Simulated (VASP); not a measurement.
Energy against volume of Mg₂Si (antifluorite). Level of theory: AM05 GGA, VASP's PBE PAW potentials (set 64) (plane waves; VASP 6.6.1).

```
V (Å³/atom)  E (eV/atom)
-----------  -----------
19.820          -3.05561
20.453          -3.06716
21.085          -3.07091
21.718          -3.06792
22.351          -3.05912
```

Fit a third-order Birch-Murnaghan equation of state.

| Quantity | Result |
|---|---|
| volume per atom | 21.11 Å³/atom |
| bulk modulus | 565 kbar |
| pressure derivative of the bulk modulus | 3.88 |
| lattice constant a | 6.327 Å |

The compound is Mg2Si in the antifluorite structure. It was relaxed first.
